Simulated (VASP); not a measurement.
A cell of HgS (zinc blende) near equilibrium:

```yaml
crystal:
  lattice:
    - [0.00000, 2.99978, 2.99978]
    - [2.99978, 0.00000, 2.99978]
    - [2.99978, 2.99978, 0.00000]
  atoms:
    - { symbol: Hg, position: [0.00000, 0.00000, 0.00000] }
    - { symbol: S, position: [0.25000, 0.25000, 0.25000] }
```

All values below come from PBE GGA, VASP's PBE PAW potentials (set 64) (plane waves; VASP).

```csv
run,ΔE (meV/atom),σxx,σyy,σzz,"largest shear component, with its sign (GPa)"
as it is,0.0,0.10,0.10,0.10,0.00
after one change,4.4,1.68,1.68,1.68,0.00
```
Stress is in GPa, positive when the cell is compressed.

Task: Which change was made?
A) biaxial strain of +1.0 % in the xy plane
B) isotropic strain of +1.0 %
C) biaxial strain of +0.5 % in the yz plane
D) isotropic strain of -1.0 %

Result: D, isotropic strain of -1.0 %

The compound is HgS in the zinc blende structure, metacinnabar; cinnabar is the stable form.
